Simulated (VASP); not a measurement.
Output of a VASP run:

**OUTCAR**
```
 ion  position               nearest neighbor table
   1  0.000  0.000  0.000-   2 2.43   3 2.43   3 2.43   2 2.43   3 2.43   2 2.43
   2  0.333  0.667  0.306-   1 2.43   1 2.43   1 2.43   3 2.72   3 2.72   3 2.72
   3  0.667  0.333  0.694-   1 2.43   1 2.43   1 2.43   2 2.72   2 2.72   2 2.72
  LATTYP: Found a hexagonal cell.
 ALAT       =     3.2413509476
 C/A-ratio  =     1.5681422890
 Subroutine PRICEL returns:
 Original cell was already a primitive cell.
 Subroutine GETGRP returns: Found 12 space group operations
The static configuration has the point symmetry D_3d.
The dynamic configuration has the point symmetry D_3d.
 Subroutine INISYM returns: Found 12 space group operations
 Subroutine IBZKPT returns following result:
 Found     84 irreducible k-points:

 Following reciprocal coordinates:
            Coordinates               Weight
  0.000000  0.000000  0.000000      1.000000
  0.090909 -0.000000  0.000000      6.000000
  0.181818  0.000000  0.000000      6.000000
  0.272727 -0.000000  0.000000      6.000000
  0.363636  0.000000  0.000000      6.000000
  0.454545 -0.000000  0.000000      6.000000
  0.090909  0.090909  0.000000      6.000000
  0.181818  0.090909  0.000000     12.000000
  0.272727  0.090909  0.000000     12.000000
  0.363636  0.090909  0.000000     12.000000
  0.454545  0.090909  0.000000      6.000000
  0.181818  0.181818  0.000000      6.000000
  0.272727  0.181818  0.000000     12.000000
  0.363636  0.181818  0.000000     12.000000
  0.272727  0.272727  0.000000      6.000000
  0.363636  0.272727  0.000000      6.000000
  0.000000  0.000000  0.166667      2.000000
  0.090909 -0.000000  0.166667      6.000000
 -0.000000  0.090909  0.166667      6.000000
  0.181818  0.000000  0.166667      6.000000
  0.000000  0.181818  0.166667      6.000000
  0.272727 -0.000000  0.166667      6.000000
 -0.000000  0.272727  0.166667      6.000000
  0.363636  0.000000  0.166667      6.000000
  0.000000  0.363636  0.166667      6.000000
  0.454545 -0.000000  0.166667      6.000000
 -0.000000  0.454545  0.166667      6.000000
  0.090909  0.090909  0.166667     12.000000
  0.181818  0.090909  0.166667     12.000000
 -0.090909  0.272727  0.166667     12.000000
  0.272727  0.090909  0.166667     12.000000
 -0.090909  0.363636  0.166667     12.000000
  0.363636  0.090909  0.166667     12.000000
 -0.090909  0.454545  0.166667     12.000000
  0.454545  0.090909  0.166667     12.000000
  0.181818  0.181818  0.166667     12.000000
  0.272727  0.181818  0.166667     12.000000
 -0.181818  0.454545  0.166667     12.000000
  0.363636  0.181818  0.166667     12.000000
 -0.181818 -0.454545  0.166667     12.000000
   k-points           NKPTS =     84   k-points in BZ     NKDIM =     84   number of bands    NBANDS=     16
   number of dos      NEDOS =    301   number of ions     NIONS =      3
   total plane-waves  NPLWV =  23040
   dimension x,y,z NGX =    24 NGY =   24 NGZ =   40
   dimension x,y,z NGXF=    48 NGYF=   48 NGZF=   80
   ions per type =               1   2
   PREC   = accura    normal or accurate (medium, high low for compatibility)
   ISTART =      0    job   : 0-new  1-cont  2-samecut
   ICHARG =      2    charge: 1-file 2-atom 10-const
   ISPIN  =      1    spin polarized calculation?
   LNONCOLLINEAR =      F non collinear calculations
   LSORBIT =      F    spin-orbit coupling
   INIWAV =      1    electr: 0-lowe 1-rand  2-diag
   ENCUT  =  500.0 eV  36.75 Ry    6.06 a.u.   5.91  5.91  9.27*2*pi/ulx,y,z
   NELM   =    100;   NELMIN=  2; NELMDL= -5     # of ELM steps
   EDIFF  = 0.1E-05   stopping-criterion for ELM
   LREAL  =      F    real-space projection
   NLSPLINE    = F    spline interpolate recip. space projectors
   LMAXMIX     =    4 max onsite mixed and CHGCAR
   VOSKOWN=      0    Vosko Wilk Nusair interpolation
   EDIFFG = -.2E-01   stopping-criterion for IOM
   NSW    =     40    number of steps for IOM
...
```

OSZICAR:
```
       N       E                     dE             d eps       ncg     rms          rms(c)
DAV:   1     0.170426177862E+03    0.17043E+03   -0.12745E+04  2688   0.141E+03
DAV:   2    -0.149312141048E+02   -0.18536E+03   -0.18336E+03  3512   0.334E+02
DAV:   3    -0.231787745831E+02   -0.82476E+01   -0.81859E+01  4504   0.645E+01
DAV:   4    -0.233442064479E+02   -0.16543E+00   -0.16535E+00  3576   0.829E+00
DAV:   5    -0.233479656286E+02   -0.37592E-02   -0.37591E-02  4352   0.102E+00    0.265E+01
DAV:   6    -0.223041951777E+02    0.10438E+01   -0.40421E+00  3448   0.121E+01    0.132E+01
DAV:   7    -0.222151499015E+02    0.89045E-01   -0.10384E+00  3360   0.552E+00    0.404E+00
DAV:   8    -0.222095010990E+02    0.56488E-02   -0.19992E-01  3472   0.253E+00    0.146E+00
DAV:   9    -0.222055359643E+02    0.39651E-02   -0.19574E-02  3768   0.106E+00    0.488E-01
DAV:  10    -0.222053634475E+02    0.17252E-03   -0.24446E-03  3736   0.372E-01    0.118E-01
DAV:  11    -0.222053651186E+02   -0.16711E-05   -0.10023E-04  3960   0.828E-02    0.191E-02
DAV:  12    -0.222053641430E+02    0.97565E-06   -0.28896E-05  3760   0.374E-02    0.139E-02
DAV:  13    -0.222053635360E+02    0.60694E-06   -0.47055E-06  2912   0.174E-02
   1 F= -.13545622E+02 E0= -.13545523E+02  d E =-.135456E+02
```

OUTCAR:
```
------------------------ aborting loop because EDIFF is reached ----------------------------------------
  FORCE on cell =-STRESS in cart. coord.  units (eV):
  Direction    XX          YY          ZZ          XY          YZ          ZX
  --------------------------------------------------------------------------------------
  Total        8.6630618      8.6630626      8.6612417     -0.0000000      0.0000000      0.0000000
  in kB      300.1150273    300.1150543    300.0519707     -0.0000000      0.0000000      0.0000000
  external PRESSURE =       0.0940174 kB  Pullay stress =     300.0000000 kB
  volume of cell :       46.25
      direct lattice vectors                 reciprocal lattice vectors
     1.620675419 -2.807092295  0.000000000     0.308513348 -0.178120257  0.000000000
     1.620675419  2.807092295  0.000000000     0.308513348  0.178120257  0.000000000
     0.000000000  0.000000000  5.082899495     0.000000000  0.000000000  0.196738102
 POSITION                                       TOTAL-FORCE (eV/Angst)
 -----------------------------------------------------------------------------------
      0.00000      0.00000      0.00000         0.000000      0.000000      0.000000
      1.62068      0.93570      1.55335         0.000000     -0.000000     -0.005876
      1.62068     -0.93570      3.52955        -0.000000      0.000000      0.005876
 -----------------------------------------------------------------------------------
    total drift:                                0.000000     -0.000000      0.000000
  FREE ENERGIE OF THE ION-ELECTRON SYSTEM (eV)
  ---------------------------------------------------
  free  energy   TOTEN  =       -22.2053635360 eV

  energy  without entropy=      -22.2050650286  energy(sigma->0) =      -22.20526403
  enthalpy is  TOTEN    =       -13.5456220457 eV   P V=        8.6597414903

 reached required accuracy - stopping structural energy minimisation
```
(Selected blocks of OUTCAR.)

### POSCAR
```
ZrS2
1
    1.6206754193    -2.8070922947    -0.0000000000
    1.6206754193     2.8070922947     0.0000000000
   -0.0000000000    -0.0000000000     5.0828994946
Zr S
1 2
Direct
  0.0000000000   0.0000000000   0.0000000000
  0.3333330000   0.6666670000   0.3056024872
  0.6666670000   0.3333330000   0.6943975128
```

Reconstruct the remaining input files.

One answer among several that fit: the input of the run itself, LDA (Ceperley-Alder, Perdew-Zunger), plane waves, VASP's LDA PAW potentials (set 64).

**KPOINTS**
```
Automatic mesh
0
G
11 11 6
0 0 0
```

**INCAR**
```
ALGO  =  Normal
EDIFF  =  1E-6
EDIFFG  =  -0.02
ENCUT  =  500
IBRION  =  2
ISIF  =  3
ISMEAR  =  1
LASPH  =  .TRUE.
LCHARG  =  .FALSE.
LMAXMIX  =  4
LREAL  =  .FALSE.
LWAVE  =  .FALSE.
NELM  =  100
NSW  =  40
PREC  =  Accurate
PSTRESS  =  300
SIGMA  =  0.1
SYSTEM  =  ZrS2
```

POTCAR, in this order: Zr_sv S (LDA.64 set). Program: vasp_std.

The compound is ZrS2 in the 1T layered structure. It was relaxed first under an external pressure of 30 GPa.
